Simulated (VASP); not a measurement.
VASP input:

**POSCAR**
```
SnSe2
1
    1.9363174546    -3.3538004329    -0.0000000000
    1.9363174546     3.3538004329     0.0000000000
    0.0000000000     0.0000000000     6.8955207707
Sn Se
1 2
Direct
  0.0000000000   0.0000000000   1.0000000000
  0.3333330000   0.6666670000   0.2313193975
  0.7054003181   0.3720663181   0.7686806025
```

File KPOINTS:
```
Automatic mesh
0
Gamma
6 6 4
0 0 0
```

**INCAR**
```
ALGO  =  Normal
EDIFF  =  1E-7
ENCUT  =  480
GGA  =  PE
ISIF  =  2
ISMEAR  =  0
LASPH  =  .True.
LCHARG  =  .False.
LMAXMIX  =  4
LREAL  =  .False.
LWAVE  =  .False.
NELM  =  100
PREC  =  Accurate
SIGMA  =  0.05
SYSTEM  =  SnSe2
```

POTCAR, in this order: Sn_d Se (PBE.64 set). Program: vasp_std.

Task: Translate this PBE calculation to Quantum ESPRESSO's pw.x.

Result: One equivalent input (not run):
```
&CONTROL
  calculation = 'scf'
  pseudo_dir = './pseudo'
  outdir = './out'
  tprnfor = .true.
  tstress = .true.
/
&SYSTEM
  ibrav = 0
  nat = 3
  ntyp = 2
  ecutwfc = 86
  occupations = 'smearing'
  smearing = 'gaussian'
  degauss = 0.003675
  input_dft = 'pbe'
/
&ELECTRONS
  conv_thr = 7.3e-09
  electron_maxstep = 100
/
ATOMIC_SPECIES
  Sn 118.710 Sn.upf
  Se 78.971 Se.upf
CELL_PARAMETERS angstrom
     1.9363175   -3.3538004   -0.0000000
     1.9363175    3.3538004    0.0000000
     0.0000000    0.0000000    6.8955208
ATOMIC_POSITIONS crystal
  Sn   0.0000000  0.0000000  1.0000000
  Se   0.3333330  0.6666670  0.2313194
  Se   0.7054003  0.3720663  0.7686806
K_POINTS automatic
  6 6 4 0 0 0
```
Limits of the translation: the potentials are each code's own (VASP's PAW set, PseudoDojo norm-conserving files in pw.x), so ENCUT and ecutwfc are chosen apart and not converted; conv_thr bounds pw.x's estimated SCF error, while EDIFF bounds the energy change between steps.

The compound is SnSe2 in the 1T layered structure. This cell was strained or had an atom moved on purpose.
